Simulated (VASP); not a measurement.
Calculation: LDA (Ceperley-Alder, Perdew-Zunger), VASP's LDA PAW potentials (set 64) (plane waves; VASP).

VASP ran on this input.

POSCAR:
```
ScRu
3.198530
  1.0000000000   0.0000000000   0.0000000000
  0.0000000000   1.0000000000   0.0000000000
  0.0000000000   0.0000000000   1.0000000000
Sc Ru
1 1
Cartesian
  0.5011360000   0.4897650000   0.5055540000
 -0.0011360000   0.0102350000  -0.0055540000
```

File KPOINTS:
```
Automatic mesh
0
Gamma
14 14 14
0 0 0
```

INCAR:
```
SYSTEM = ScRu
PREC = Accurate
ENCUT = 300
EDIFF = 1E-6
NELM = 100
ALGO = Normal
LREAL = .FALSE.
LASPH = .TRUE.
ISMEAR = -1
SIGMA = 0.1
LMAXMIX = 4
LWAVE = .FALSE.
LCHARG = .FALSE.
ISIF = 2
```

POTCAR, in this order: Sc_sv Ru_pv (LDA.64 set). Program: vasp_std.

Output

### OSZICAR
```
       N       E                     dE             d eps       ncg     rms          rms(c)
DAV:   1     0.194261633823E+03    0.19426E+03   -0.10979E+04 50336   0.114E+03
DAV:   2    -0.115956321738E+02   -0.20586E+03   -0.20452E+03 54352   0.472E+02
DAV:   3    -0.195537654230E+02   -0.79581E+01   -0.74726E+01 69216   0.847E+01
DAV:   4    -0.196618511832E+02   -0.10809E+00   -0.10758E+00 54592   0.890E+00
DAV:   5    -0.196642206472E+02   -0.23695E-02   -0.23692E-02 67328   0.135E+00    0.110E+01
DAV:   6    -0.186905464745E+02    0.97367E+00   -0.34264E+00 61312   0.228E+01    0.537E+00
DAV:   7    -0.186112256241E+02    0.79321E-01   -0.26658E+00 58240   0.105E+01    0.291E+00
DAV:   8    -0.184606393307E+02    0.15059E+00   -0.93312E-01 65888   0.820E+00    0.765E-01
DAV:   9    -0.184546188897E+02    0.60204E-02   -0.21151E-02 51536   0.213E+00    0.240E-01
DAV:  10    -0.184541626455E+02    0.45624E-03   -0.48207E-03 69048   0.845E-01    0.685E-02
DAV:  11    -0.184541546246E+02    0.80209E-05   -0.46537E-04 63856   0.234E-01    0.288E-02
DAV:  12    -0.184541449042E+02    0.97204E-05   -0.10821E-04 67928   0.109E-01    0.614E-03
DAV:  13    -0.184541445336E+02    0.37066E-06   -0.43980E-06 46552   0.218E-02
   1 F= -.18454145E+02 E0= -.18423884E+02  d E =-.605212E-01
```

OUTCAR:
```
------------------------ aborting loop because EDIFF is reached ----------------------------------------
  FORCE on cell =-STRESS in cart. coord.  units (eV):
  Direction    XX          YY          ZZ          XY          YZ          ZX
  --------------------------------------------------------------------------------------
  Total       -1.7541465     -1.7832487     -1.7622905     -0.0022597     -0.0109375      0.0012305
  in kB      -85.8865506    -87.3114538    -86.2852950     -0.1106404     -0.5355243      0.0602467
  external PRESSURE =     -86.4944331 kB  Pullay stress =       0.0000000 kB
  volume of cell :       32.72
      direct lattice vectors                 reciprocal lattice vectors
     3.198530000  0.000000000  0.000000000     0.312643621  0.000000000  0.000000000
     0.000000000  3.198530000  0.000000000     0.000000000  0.312643621  0.000000000
     0.000000000  0.000000000  3.198530000     0.000000000  0.000000000  0.312643621
 POSITION                                       TOTAL-FORCE (eV/Angst)
 -----------------------------------------------------------------------------------
      1.60290      1.56653      1.61703        -0.033647      0.301566     -0.164209
      3.19490      0.03274      3.18077         0.033647     -0.301566      0.164209
 -----------------------------------------------------------------------------------
    total drift:                                0.000138     -0.000538      0.000230
  FREE ENERGIE OF THE ION-ELECTRON SYSTEM (eV)
  ---------------------------------------------------
  free  energy   TOTEN  =       -18.4541445336 eV

  energy  without entropy=      -18.3936232965  energy(sigma->0) =      -18.42388392
```
(Selected blocks of OUTCAR.)

At this cut-off the stress carries a Pulay error, which pulls relaxed volumes low.

The structure comes from a computed database's ScRu entry; how it stands against other phases isn't given here. The cell was not relaxed at this level, atoms are displaced from their ideal sites. The electron count is odd and the run is not spin-polarised, which forces a metal.
